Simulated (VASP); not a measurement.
# BaTa16 in VASP: single point with PBE

Aim: the single point of BaTa16 with PBE.

All numbers are computed with VASP 6.6.1; they aren't measurements. Logs are shortened: lines on timing, memory, paths and dates and some standing lists are left out, and cuts for length are marked.

### Step 1. The cell of the first run

The cell holds a slab with vacuum, 17 atoms: a = 6.620 Å, b = 5.733 Å, c = 24.572 Å, α = 90.00°, β = 90.00°, γ = 54.74°.

### Step 2. Single point, PBE

Contents of INCAR:

```
SYSTEM = BaTa16
PREC = Accurate ; ENCUT = 520
EDIFF = 1E-6 ; ISMEAR = -1
SIGMA = 0.05 ; LREAL = Auto
LASPH = .TRUE. ; NELM = 100
ALGO = Normal ; ISIF = 2
LWAVE = .FALSE. ; LCHARG = .FALSE.
LDIPOL = .TRUE. ; IDIPOL = 3
DIPOL = 0.5 0.5 0.463 ; GGA = PE
NBANDS = 107 ; KPAR = 4
```

Contents of KPOINTS:

```
regular mesh
0
G
  6 6 1
  0 0 0
```

Contents of POSCAR:

```
BaTa16
1.0
    6.6200000000      0.0000000000      0.0000000000
    3.3100000000      4.6810468915      0.0000000000
    0.0000000000      0.0000000000     24.5715703372
Ba Ta
1 16
Direct
   -0.0054973318      0.4941469822      0.7053274164
    0.0000309167     -0.0005811368      0.5905018635
    0.4994460556      0.0000271602      0.5905526656
   -0.0007555082      0.4999732173      0.5821766742
    0.5004581078      0.4995089091      0.5917830515
    0.7449115869      0.5001077489      0.4953072500
    0.2548167459      0.4997296631      0.4953667548
    0.7502767013     -0.0010283214      0.4963308607
    0.2492170306      0.0008607175      0.4963105007
    0.0000000000      0.0000000000      0.4004841090
    0.5000000000      0.0000000000      0.4004841090
    0.0000000000      0.5000000000      0.4004841090
    0.5000000000      0.5000000000      0.4004841090
    0.7500000000      0.5000000000      0.3052307970
    0.2500000000      0.5000000000      0.3052307970
    0.7500000000      0.0000000000      0.3052307970
    0.2500000000      0.0000000000      0.3052307970
```

Potentials or basis: VASP PAW PBE potentials, release 64 (Ba_sv, Ta_pv).

Launch:

```bash
cat potpaw_PBE.64/Ba_sv/POTCAR potpaw_PBE.64/Ta_pv/POTCAR > POTCAR
mpirun -np 4 vasp_std > vasp.out
```

OUTCAR:

```text
SYSTEM = BaTa16
   PREC = Accurate
   ENCUT = 520
   EDIFF = 1E-6
   ISMEAR = -1
   LREAL = Auto
   LASPH = .TRUE.
   NELM = 100
   ISIF = 2
   GGA = PE

 ion  position               nearest neighbor table
   1  0.995  0.494  0.705-   4 3.03   2 3.99   3 4.02   3 4.03   2 4.06
   2  0.000  0.999  0.591-   8 2.84   9 2.84   5 2.87   5 2.87   4 2.87   4 2.87   7 3.31   3 3.31
                             6 3.31   3 3.31   1 3.99   1 4.06
   3  0.499  0.000  0.591-   9 2.85   8 2.85   5 2.87   5 2.87   4 2.87   4 2.87   7 3.31   2 3.31
                             6 3.31   2 3.31   1 4.02   1 4.03
   4  0.999  0.500  0.582-   6 2.72   7 2.72   3 2.87   2 2.87   2 2.87   3 2.87   1 3.03   8 3.15
                             9 3.15   5 3.31   5 3.32
   5  0.500  0.500  0.592-   2 2.87   3 2.87   3 2.87   2 2.87   6 2.87   7 2.87   4 3.31   8 3.32
                             9 3.32   4 3.32
   6  0.745  0.500  0.495-   4 2.72  13 2.84   9 2.85   8 2.85   5 2.87  12 2.88   8 2.88   9 2.88
                             7 3.25  11 3.30  10 3.30   3 3.31   2 3.31   7 3.37
   7  0.255  0.500  0.495-   4 2.72  13 2.84   8 2.85   9 2.85   5 2.87  12 2.88   9 2.88   8 2.88
                             6 3.25  11 3.30  10 3.30   2 3.31   3 3.31   6 3.37
   8  0.750  0.999  0.496-   2 2.84   3 2.85   7 2.85   6 2.85  11 2.88  10 2.88   6 2.88   7 2.88
                             4 3.15   9 3.31   9 3.31   5 3.32  12 3.32  13 3.32
   9  0.249  0.001  0.496-   2 2.84   3 2.85   6 2.85   7 2.85  10 2.88  11 2.88   7 2.88   6 2.88
                             4 3.15   8 3.31   8 3.31  12 3.32   5 3.32  13 3.32
  10  0.000  0.000  0.400-  12 2.87  12 2.87  13 2.87  13 2.87  17 2.87  16 2.87   9 2.88   8 2.88
                             6 3.30   7 3.30  11 3.31  11 3.31  14 3.31  15 3.31
  11  0.500  0.000  0.400-  13 2.87  12 2.87  13 2.87  12 2.87  17 2.87  16 2.87   8 2.88   9 2.88
                             6 3.30   7 3.30  10 3.31  10 3.31  15 3.31  14 3.31
  12  0.000  0.500  0.400-  10 2.87  10 2.87  11 2.87  11 2.87  15 2.87  14 2.87   7 2.88   6 2.88
                            13 3.31  13 3.31  16 3.31  17 3.31   8 3.32   9 3.32
  13  0.500  0.500  0.400-   6 2.84   7 2.84  11 2.87  10 2.87  11 2.87  10 2.87  15 2.87  14 2.87
                            12 3.31  12 3.31  17 3.31  16 3.31   9 3.32   8 3.32
  14  0.750  0.500  0.305-  16 2.87  16 2.87  17 2.87  17 2.87  12 2.87  13 2.87  15 3.31  15 3.31
                            11 3.31  10 3.31
  15  0.250  0.500  0.305-  17 2.87  16 2.87  17 2.87  16 2.87  12 2.87  13 2.87  14 3.31  14 3.31
                            10 3.31  11 3.31
  16  0.750  0.000  0.305-  14 2.87  14 2.87  15 2.87  15 2.87  10 2.87  11 2.87  17 3.31  17 3.31
                            13 3.31  12 3.31
  17  0.250  0.000  0.305-  15 2.87  14 2.87  15 2.87  14 2.87  10 2.87  11 2.87  16 3.31  16 3.31
                            12 3.31  13 3.31

  LATTYP: Found a base centered orthorhombic cell.
 ALAT       =     6.6200000000
 B/A-ratio  =     1.4142135624
 C/A-ratio  =     3.7117175736

  Lattice vectors:

 A1 = (   3.3100000000,  -4.6810468915,   0.0000000000)
 A2 = (   3.3100000000,   4.6810468915,   0.0000000000)
 A3 = (   0.0000000000,   0.0000000000,  24.5715703372)

Analysis of symmetry for initial positions (statically):
=====================================================================
 Subroutine PRICEL returns:
 Original cell was already a primitive cell.

 Routine SETGRP: Setting up the symmetry group for a
 base centered orthorhombic supercell.

 Subroutine GETGRP returns: Found  1 space group operations
 (whereof  1 operations were pure point group operations)
 out of a pool of  8 trial point group operations.

The static configuration has the point symmetry C_1 .

Analysis of symmetry for dynamics (positions and initial velocities):
=====================================================================
 Subroutine PRICEL returns:
 Original cell was already a primitive cell.

 Routine SETGRP: Setting up the symmetry group for a
 base centered orthorhombic supercell.

 Subroutine GETGRP returns: Found  1 space group operations
 (whereof  1 operations were pure point group operations)
 out of a pool of  8 trial point group operations.

The dynamic configuration has the point symmetry C_1 .

 Subroutine INISYM returns: Found  1 space group operations
 (whereof  1 operations are pure point group operations),
 and found     1 'primitive' translations

----------------------------------------------------------------------------------------

[... 65 lines left out ...]

  Length of vectors
     0.030834463  0.035604571  0.040697440

  Shift w.r.t. Gamma in fractional coordinates (k-lattice)
     0.000000000  0.000000000  0.000000000

 Subroutine IBZKPT returns following result:
 ===========================================

 Found     20 irreducible k-points:

 Following reciprocal coordinates:
            Coordinates               Weight
  0.000000  0.000000  0.000000      1.000000
  0.166667 -0.000000  0.000000      2.000000
  0.166667  0.166667  0.000000      2.000000
  0.333333  0.000000  0.000000      2.000000
  0.333333  0.333333  0.000000      2.000000
  0.500000  0.000000  0.000000      1.000000
[... 12 lines left out ...]
 -0.166667  0.500000  0.000000      2.000000
  0.000000  0.500000  0.000000      1.000000
   k-points           NKPTS =     20   k-points in BZ     NKDIM =     20   number of bands    NBANDS=    107
   number of dos      NEDOS =    301   number of ions     NIONS =     17
   total plane-waves  NPLWV = 460800
   dimension x,y,z NGX =    50 NGY =   48 NGZ =  192
   dimension x,y,z NGXF=   100 NGYF=   96 NGZF=  384
   ions per type =               1  16
   NGX,Y,Z   is equivalent  to a cutoff of  12.56, 13.92, 12.99 a.u.
   NGXF,Y,Z  is equivalent  to a cutoff of  25.11, 27.84, 25.98 a.u.
 SYSTEM =  BaTa16
   PREC   = accura    normal or accurate (medium, high low for compatibility)
   ISTART =      0    job   : 0-new  1-cont  2-samecut
   ICHARG =      2    charge: 1-file 2-atom 10-const
   ISPIN  =      1    spin polarized calculation?
   LNONCOLLINEAR =      F non collinear calculations
   LSORBIT =      F    spin-orbit coupling
   LASPH  =      T    aspherical Exc in radial PAW
   ENCUT  =  520.0 eV  38.22 Ry    6.18 a.u.  12.31 10.66 45.69*2*pi/ulx,y,z
   NELM   =    100;   NELMIN=  2; NELMDL= -5     # of ELM steps
   EDIFF  = 0.1E-05   stopping-criterion for ELM
   LREAL  =      T    real-space projection
   EDIFFG = 0.1E-04   stopping-criterion for IOM
   NSW    =      0    number of steps for IOM
   IBRION =     -1    ionic relax: 0-MD 1-quasi-New 2-CG
   NFREE  =      0    steps in history (QN), initial steepest desc. (CG)
   ISIF   =      2    stress and relaxation
   ISYM   =      2    0-nonsym 1-usesym 2-fastsym
   POTIM  = 0.5000    time-step for ionic-motion
   TEBEG  =    0.0;   TEEND  =   0.0 temperature during run
   PSTRESS=    0.0 pullay stress
   NELECT =     186.0000    total number of electrons
   NUPDOWN=      -1.0000    fix difference up-down
   EMIN   =  10.00;   EMAX   =-10.00  energy-range for DOS
   EFERMI =   0.00;   METHOD = LEGACY
   ISMEAR =    -1;   SIGMA  =   0.05  broadening in eV -4-tet -1-fermi 0-gaus
   EFERMI_NEDOS =   21; number of points for ismear=-14 and -15
   IALGO  =     38    algorithm
   IMIX   =      4    mixing-type and parameters
     AMIX     =   0.40;   BMIX     =  1.00
     AMIX_MAG =   1.60;   BMIX_MAG =  1.00
  volume/ion in A,a.u.               =      44.79       302.26
  Fermi-wavevector in a.u.,A,eV,Ry     =   1.023374  1.933897 14.249314  1.047295
  Thomas-Fermi vector in A             =   2.157104
   LORBIT       =      0    0 simple, 1 ext, 2 COOP (PROOUT), +10 PAW based schemes
   GGA     = PE    functional components
   LHFCALC =     F    Hartree Fock is set to
   AEXX    =    0.0000 exact exchange contribution
   IVDW    =     0    specifies the selected vdW correction
   LEPSILON=     F    determine dielectric tensor
   LRPA    =     F    only Hartree local field effects (RPA)
 non-spin polarized calculation
  energy-cutoff  :      520.00
  volume of cell :      761.44
 maximum number of plane-waves:     20547
 NGX is ok and might be reduce to    50
   NGX = 25   NGY = 21   NGZ = 91

 dipolmoment           0.000000      0.000000      0.072924 electrons x Angstroem

 number of electron     186.0000007 magnetization

 dipolmoment           0.000000      0.000000     -0.502761 electrons x Angstroem

 Free energy of the ion-electron system (eV)
  ---------------------------------------------------
  ext. energy  EPLUGINS =         0.00000000
  ---------------------------------------------------
  free energy    TOTEN  =      -183.08182103 eV

  energy without entropy =     -182.89090511  energy(sigma->0) =     -182.98636307

 E-fermi :   0.4503     XC(G=0):  -6.3256

 val. band max:        0.4485541956   @ k =   0.0000   0.5000   0.0000
 cond. band min:       0.4518028998   @ k =  -0.1667   0.5000   0.0000
 fundamental gap:      0.0032487042
 Fermi energy:         0.4502900345

 k-point     1 :       0.0000    0.0000    0.0000
  band No.  band energies     occupation
      1     -34.0441      2.00000
      2     -34.0369      2.00000
      3     -34.0339      2.00000
      4     -34.0315      2.00000
      5     -33.9921      2.00000
      6     -33.9667      2.00000
[... 2149 lines left out ...]
    104       1.5657      0.00000
    105       1.5780      0.00000
 [bands above 105 left out]

------------------------ aborting loop because EDIFF is reached ----------------------------------------

 vacuum level on the upper side and lower side of the slab       (xc-potential included)        -1.915         1.088

  FORCE on cell =-STRESS in cart. coord.  units (eV):
  Direction    XX          YY          ZZ          XY          YZ          ZX
  --------------------------------------------------------------------------------------
  -------------------------------------------------------------------------------------
  Total      -12.0705524    -10.8842734     -3.6436089      0.0024312      0.0333437      0.0543182
  in kB      -25.3982523    -22.9021435     -7.6666994      0.0051157      0.0701601      0.1142937
  external PRESSURE =     -18.6556984 kB  Pullay stress =       0.0000000 kB

 VOLUME and BASIS-vectors are now :
 -----------------------------------------------------------------------------
  energy-cutoff  :      520.00
  volume of cell :      761.44
      direct lattice vectors                 reciprocal lattice vectors
     6.620000000  0.000000000  0.000000000     0.151057402 -0.106813713  0.000000000
     3.310000000  4.681046892  0.000000000     0.000000000  0.213627426  0.000000000
     0.000000000  0.000000000 24.571570337     0.000000000  0.000000000  0.040697440

 POSITION                                       TOTAL-FORCE (eV/Angst)
 -----------------------------------------------------------------------------------
      8.21923      2.31313     17.33100         0.004345      0.004379      0.139723
      3.30828      4.67833     14.50956         0.000085      0.000040     -0.002733
      3.30642      0.00013     14.51081        -0.002272      0.000225     -0.013016
      8.26991      2.34040     14.30500         0.005012     -0.003672     -0.107303
      4.96641      2.33822     14.54104        -0.004455      0.006283     -0.000149
      6.58667      2.34103     12.17048        -0.006417     -0.010528      0.003549
[... 9 lines left out ...]
      4.96500      0.00000      7.50000         0.001350     -0.017189      0.438292
      1.65500      0.00000      7.50000         0.000409      0.016843      0.439474
 -----------------------------------------------------------------------------------
    total drift:                               -0.000769     -0.000666     -0.005249

  FREE ENERGIE OF THE ION-ELECTRON SYSTEM (eV)
  ---------------------------------------------------
  free  energy   TOTEN  =      -183.0818210318 eV

  energy  without entropy=     -182.8909051100  energy(sigma->0) =     -182.98636307

 vacuum level on the upper side and lower side of the slab         1.823         4.889
```

Run time: 45 min. Hardware: 4 MPI ranks of Intel Xeon Platinum 8488C (Sapphire Rapids), shared host; peak memory 1.6 GiB.

Results:

| Item | Value |
| --- | --- |
| Free energy | -183.0818 eV |
| Largest force | 0.513 eV/Å |
| Band gap on the k mesh | zero (bands 93 and 94 overlap by 0.78 eV) |

Forces in eV/Å, atoms in the order of the input:
```
Ba   0.004  0.004  0.140
Ta   0.000  0.000 -0.003
Ta  -0.002  0.000 -0.013
Ta   0.005 -0.004 -0.107
Ta  -0.004  0.006  0.000
Ta  -0.006 -0.011  0.004
Ta   0.005  0.009  0.003
Ta   0.006 -0.003  0.001
Ta   0.010 -0.001  0.001
Ta  -0.005 -0.002 -0.419
Ta  -0.005  0.001 -0.415
Ta  -0.005  0.000 -0.513
Ta  -0.005 -0.001 -0.423
Ta   0.022  0.001  0.435
Ta  -0.021  0.000  0.431
Ta   0.001 -0.017  0.438
Ta   0.000  0.017  0.439
```

Caveat: spin-orbit coupling is left out, which moves the levels of the heavy elements.
